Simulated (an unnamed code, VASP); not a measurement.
# Rh (zigzag Rh chain) in two plane-wave programs, part 2 of 2

Wanted: the spread between two codes on one cell, functional and k mesh. Of the first pair: The structure shown is the start of the unnamed-code relaxation below; VASP solves that cell, so the two are compared at the walk's first step.

VASP 6.6.1 and the unnamed code.

So far: The structure; the unnamed code: relaxation, PBE; VASP: single point, PBE, start cell, pair 1.

## Step 3: VASP: single point, PBE, start cell, pair 1 (continued)

Level of this step: PBE, spin-polarised from a ferromagnetic start; plane waves and PAW (Rh_pv) (VASP).

Numbers of over 12 decimals in the logs are rounded to 6 here.

OUTCAR, selected parts (step 3):

```text
ion  position               nearest neighbor table
   1  0.430  0.500  0.000-   2 2.70   2 2.70
   2  0.570  0.500  0.500-   1 2.70   1 2.70

  LATTYP: Found a simple orthorhombic cell.
 ALAT       =     4.7643850000
 B/A-ratio  =     1.5741800883
 C/A-ratio  =     1.8890161060

 Subroutine GETGRP returns: Found  8 space group operations
 (whereof  4 operations were pure point group operations)

The static configuration has the point symmetry C_2v.
 The point group associated with its full space group is D_2h.

 Found      9 irreducible k-points:

   k-points           NKPTS =      9   k-points in BZ     NKDIM =      9   number of bands    NBANDS=     24

   dimension x,y,z NGX =    60 NGY =   50 NGZ =   32
   dimension x,y,z NGXF=   120 NGYF=  100 NGZF=   64

   ENCUT  =  400.0 eV  29.40 Ry    5.42 a.u.  14.68 12.23  7.77*2*pi/ulx,y,z

   NELECT =      30.0000    total number of electrons

 k-points in reciprocal lattice and weights: Automatic mesh
   0.00000000  0.00000000  0.00000000       0.059
   0.00000000  0.00000000  0.05882353       0.118
   0.00000000  0.00000000  0.11764706       0.118
   0.00000000  0.00000000  0.17647059       0.118
   0.00000000  0.00000000  0.23529412       0.118
   0.00000000  0.00000000  0.29411765       0.118
   0.00000000  0.00000000  0.35294118       0.118
   0.00000000  0.00000000  0.41176471       0.118
   0.00000000  0.00000000  0.47058824       0.118

 average (electrostatic) potential at core
       1 -84.7320       2 -84.7320

 E-fermi :  -3.3179

 spin component 1
 k-point     1 :       0.0000    0.0000    0.0000
  band No.  band energies     occupation
    ...
     13      -4.6684      1.00000
     14      -4.3864      1.00000
     15      -4.3708      1.00000
     16      -4.1362      1.00000
     17      -4.1159      1.00000
     18      -1.2253      0.00000
     19      -0.2957      0.00000
     20       0.6917      0.00000
     21       1.9034      0.00000
     22       2.1165      0.00000
    ...

 k-point     2 :       0.0000    0.0000    0.0588
  band No.  band energies     occupation
    ...
     13      -4.6766      1.00000
     14      -4.3880      1.00000
     15      -4.3756      1.00000
     16      -4.1183      1.00000
     17      -4.1015      1.00000
     18      -1.2026      0.00000
     19      -0.2616      0.00000
     20       0.7112      0.00000
     21       1.8693      0.00000
     22       1.9231      0.00000
    ...

 k-point     3 :       0.0000    0.0000    0.1176
  band No.  band energies     occupation
    ...
     13      -4.6734      1.00000
     14      -4.3917      1.00000
     15      -4.3575      1.00000
     16      -4.1257      1.00000
     17      -4.0251      1.00000
     18      -1.1365      0.00000
     19      -0.1608      0.00000
     20       0.7692      0.00000
     21       1.3283      0.00000
     22       1.9815      0.00000
    ...

 k-point     4 :       0.0000    0.0000    0.1765
  band No.  band energies     occupation
    ...
     13      -4.6349      1.00000
     14      -4.3918      1.00000
     15      -4.2886      1.00000
     16      -4.1386      1.00000
     17      -3.9374      1.00000
     18      -1.0368      0.00000
     19       0.0023      0.00000
     20       0.7152      0.00000
     21       0.8649      0.00000
     22       2.0756      0.00000
    ...

 k-point     5 :       0.0000    0.0000    0.2353
  band No.  band energies     occupation
    ...
     13      -4.5859      1.00000
     14      -4.3743      1.00000
     15      -4.1754      1.00000
     16      -4.1575      1.00000
     17      -3.8447      0.99997
     18      -0.9456      0.00000
     19       0.1537      0.00000
     20       0.2215      0.00000
     21       0.9946      0.00000
     22       2.1946      0.00000
    ...

 k-point     6 :       0.0000    0.0000    0.2941
  band No.  band energies     occupation
    ...
     13      -4.5299      1.00000
     14      -4.3177      1.00000
     15      -4.1830      1.00000
     16      -4.0502      1.00000
     17      -3.7240      0.99970
     18      -1.0408      0.00000
     19      -0.1479      0.00000
     20       0.4902      0.00000
     21       1.1457      0.00000
     22       2.2902      0.00000
    ...

  Total       -2.3705063     -0.5184820     -9.7899121      0.0000000      0.0000000      0.0000000
  in kB      -11.8097599     -2.5830551    -48.7729194      0.0000000      0.0000000      0.0000000
  external PRESSURE =     -21.0552448 kB  Pullay stress =       0.0000000 kB

  energy-cutoff  :      400.00
  volume of cell :      321.60
      direct lattice vectors                 reciprocal lattice vectors
     9.000000000  0.000000000  0.000000000     0.111111111  0.000000000  0.000000000
     0.000000000  7.500000000  0.000000000     0.000000000  0.133333333  0.000000000
     0.000000000  0.000000000  4.764385000     0.000000000  0.000000000  0.209890678

 POSITION                                       TOTAL-FORCE (eV/Angst)
 -----------------------------------------------------------------------------------
      3.86668      3.75000      0.00000         1.604616      0.000000      0.000000
      5.13332      3.75000      2.38219        -1.604616      0.000000      0.000000
 -----------------------------------------------------------------------------------
    total drift:                                0.000400      0.000000     -0.000613

  FREE ENERGIE OF THE ION-ELECTRON SYSTEM (eV)
  ---------------------------------------------------
  free  energy   TOTEN  =        -7.3938271816 eV

  energy  without entropy=       -7.3624680923  energy(sigma->0) =       -7.37814764

 total charge
# of ion       s       p       d       tot
------------------------------------------
    1        0.303   6.022   7.139  13.464
    2        0.303   6.022   7.139  13.464
--------------------------------------------------
tot          0.607  12.045  14.277  26.928

 magnetization (x)
# of ion       s       p       d       tot
------------------------------------------
    1        0.058   0.003   1.546   1.607
    2        0.058   0.003   1.546   1.607
--------------------------------------------------
tot          0.116   0.005   3.093   3.214

[... 6 further parts left out ...]
```

## Step 4: Side by side

Known differences besides the potentials themselves: VASP starts from the moments at which the unnamed code ended; the data sets hold 34 valence electrons in the unnamed code (on its default PAW (the set named soft_2) files) and 30 in VASP; the cutoff is 420 eV in the unnamed code and 400 eV in VASP. Total energies have different zeros and are not compared.

Forces (eV/Å; atoms numbered as in POSCAR):

```csv
atom,"unnamed code x, y, z","VASP x, y, z"
Rh1,"1.609, 0.000, 0.000","1.605, 0.000, 0.000"
Rh2,"-1.609, 0.000, 0.000","-1.605, 0.000, 0.000"
```

The forces differ by 2.4 meV/Å r.m.s., which is 0.3 % of the r.m.s. force of 0.926 eV/Å (both taken over all components). Moments aren't recorded for both runs of this pair, so they may hold unlike magnetic states.

## Step 5: unnamed code: relaxation, PBE

This run makes the geometry at which the two programs are then compared. The cell compared in this pair holds 171.88 Å³, against 321.60 Å³ for the pair before.

The structure compared here is the end of the unnamed-code relaxation.

This is the run of step 2 again, met here at its other cell.

## Step 6: VASP: single point, PBE, cell relaxed in part, pair 2

The same cell, functional, mesh and smearing now go to VASP, with its own data sets.

INCAR reads:

```
SYSTEM = Rh
PREC = Accurate
ENCUT = 500
EDIFF = 1E-06
NELM = 200
ISMEAR = -1
SIGMA = 0.05
LREAL = .FALSE.
ALGO = Normal
GGA = PE
NBANDS = 24
ISPIN = 2
MAGMOM = 1.2 1.2
LASPH = .TRUE.
LMAXMIX = 4
LORBIT = 11
LWAVE = .FALSE.
LCHARG = .FALSE.
ISIF = 2
GGA_COMPAT = .FALSE.
KPAR = 2
```

POSCAR reads:

```
Rh
1.0
    9.0000000000      0.0000000000      0.0000000000
    0.0000000000      7.5000000000      0.0000000000
    0.0000000000      0.0000000000      2.5463768384
Rh
2
Direct
    0.3811384435      0.5000000000      0.0000000000
    0.6188615565      0.5000000000      0.5000000000
```

KPOINTS reads:

```
Automatic mesh
0
Gamma
1 1 17
0 0 0
```

The projector-augmented-wave data sets are Rh_pv (PBE family, release 64).

Started as:

```
> mpirun -np 2 vasp_std
```

The log of the run:

```text
[... set-up lines as in an earlier step ...]
 entering main loop
       N       E                     dE             d eps       ncg     rms          rms(c)
DAV:   1     0.186859717728E+03    0.18686E+03   -0.16968E+04  1144   0.991E+02
DAV:   2    -0.515362040346E+01   -0.19201E+03   -0.18149E+03  1008   0.270E+02
DAV:   3    -0.100669810833E+02   -0.49134E+01   -0.48129E+01   944   0.446E+01
DAV:   4    -0.101166607760E+02   -0.49680E-01   -0.49640E-01  1192   0.477E+00
[...]
DAV:  18    -0.951725614875E+01   -0.47770E-05   -0.20818E-06   728   0.883E-03    0.169E-03
DAV:  19    -0.951725744730E+01   -0.12986E-05   -0.17449E-06   760   0.657E-03    0.962E-04
DAV:  20    -0.951725732301E+01    0.12429E-06   -0.57386E-07   696   0.414E-03
   1 F= -.95172573E+01 E0= -.94976165E+01  d E =-.392816E-01  mag=     2.8615
```

Hardware: 2 MPI ranks of Intel Xeon Platinum 8488C (Sapphire Rapids), shared host.

Parts of OUTCAR (step 6):

```text
  Total       -0.1594776     -0.1913403      0.0042396      0.0000000      0.0000000      0.0000000
  in kB       -1.4865643     -1.7835716      0.0395195      0.0000000      0.0000000      0.0000000
  external PRESSURE =      -1.0768722 kB  Pullay stress =       0.0000000 kB

 POSITION                                       TOTAL-FORCE (eV/Angst)
 -----------------------------------------------------------------------------------
      3.43025      3.75000      0.00000        -0.002622      0.000000      0.000000
      5.56975      3.75000      1.27319         0.002622      0.000000      0.000000
 -----------------------------------------------------------------------------------
    total drift:                               -0.000000      0.000000      0.000000

  FREE ENERGIE OF THE ION-ELECTRON SYSTEM (eV)
  ---------------------------------------------------
  free  energy   TOTEN  =        -9.5172573230 eV

  energy  without entropy=       -9.4779757233  energy(sigma->0) =       -9.49761652

 magnetization (x)
# of ion       s       p       d       tot
------------------------------------------
    1        0.032   0.015   1.247   1.295
    2        0.032   0.015   1.247   1.295
--------------------------------------------------
tot          0.064   0.031   2.495   2.590

[... 1 part as in an earlier step ...]

[... 2 further parts left out ...]
[key lines of the parts left out:]
E-fermi :  -1.9958
```

## Step 7: Differences

What differs besides the data sets and the points named for the pairs above, as far as they apply: the data sets hold 34 valence electrons in the unnamed code (on its default PAW (the set named soft_2) files) and 30 in VASP; the cutoff is 420 eV in the unnamed code and 500 eV in VASP; the unnamed code's pressure holds a Pulay correction, VASP's none; site moments are counted in spheres of each program's own size. Total energies have different zeros and are not compared.

The two programs side by side:

```csv
quantity,unnamed code,VASP,difference
pressure (GPa),-0.11,-0.11,0.00
total moment (μB),2.86,2.86,-0.01
moment on Rh1 (μB),1.20,1.29,-0.10
moment on Rh2 (μB),1.20,1.29,-0.10
```

## Step 8: What came out

```json
{
  "r.m.s. force difference (single point, PBE, start cell, pair 1)": "0.26 % of the r.m.s. force",
  "difference in total moment (single point, PBE, cell relaxed in part, pair 2)": "-0.0064 μB"
}
```

In words: The r.m.s. force difference is 0.26 % of the r.m.s. force (single point, PBE, start cell, pair 1), within the 3 % picked in this series as the mark of a large difference. The data sets hold unlike numbers of valence electrons (34 in the unnamed code and 30 in VASP), so part of the differences may come from the potentials. How closely two codes agree says nothing of how well the functional describes the real material.

[Lines on the potential files, build, host, timing and source positions are cut from VASP's logs without a mark.]

[Logs are printed without paths, hosts, clocks, repeated set-up lines and the standing remarks that a program may print on its own settings, such as how far it seeks lower states.]

[Hosts, paths, dates, database ids (printed as entryN), source tags and the programs' standing remarks are cut or masked in the printed files.]

[VASP runs that did not converge can be left out without a line of their own.]
